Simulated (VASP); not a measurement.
All values below come from LDA (Ceperley-Alder, Perdew-Zunger), VASP's LDA PAW potentials (set 64) (plane waves; VASP 6.6.1).

The input files of a VASP run:

File POSCAR:
```
P
1
    1.6529584625    -4.6144506129     0.0000000000
    1.6529584625     4.6144506129     0.0000000000
    0.0000000000     0.0000000000     3.3649821026
P
4
Direct
  0.1188291096   0.8811708904   0.9691079051
  0.3811708904   0.6188291096   0.4691079051
  0.6188291096   0.3811708904   0.5308920949
  0.8811708904   0.1188291096   0.0308920949
```

INCAR:
```
SYSTEM  =  P
PREC  =  Accurate; ENCUT  =  500; LREAL  =  .FALSE.
LASPH  =  .TRUE.
EDIFF  =  1E-6; NELM  =  100; ALGO  =  Normal
ISMEAR  =  1; SIGMA  =  0.1
IBRION  =  2; NSW  =  40; ISIF  =  3
EDIFFG  =  -0.02; PSTRESS  =  300
LWAVE  =  .FALSE.; LCHARG  =  .FALSE.
```

KPOINTS:
```
Automatic
0
G
10 10 9
```

POTCAR, in this order: P (LDA.64 set). Program: vasp_std.

Energy and stress use the plane-wave basis of the starting cell.

**Question.** What does the run give for the energy per atom (σ→0), volume per atom, band gap (on the k-mesh)?

**Answer.** 
```yaml
energy per atom (σ→0): -5.679 eV/atom
band gap (on the k-mesh): none (metal, semimetal or under 0.01 eV)
volume_per_atom: 11.89 Å^3/atom
```

File OSZICAR:
```
...
  20 F= -.13810723E+02 E0= -.13810958E+02  d E =-.523068E-03
       N       E                     dE             d eps       ncg     rms          rms(c)
DAV:   1    -0.227146166736E+02    0.26123E-02   -0.77816E-03  5144   0.596E-01    0.902E-02
DAV:   2    -0.227145564105E+02    0.60263E-04   -0.46087E-04  5450   0.163E-01    0.337E-02
DAV:   3    -0.227145123795E+02    0.44031E-04   -0.46123E-05  5552   0.494E-02    0.117E-02
DAV:   4    -0.227145088614E+02    0.35181E-05   -0.17555E-05  5282   0.277E-02    0.271E-03
DAV:   5    -0.227145089365E+02   -0.75069E-07   -0.10217E-06  2638   0.770E-03
  21 F= -.13810893E+02 E0= -.13811119E+02  d E =-.693184E-03
```

The run starts from P in the black structure and relaxes it under an external pressure of 30 GPa. The layers collapse, and the cell ends close to simple cubic, so the results aren't those of layered black phosphorus. Symmetry was kept, so distortions that lower it aren't found.
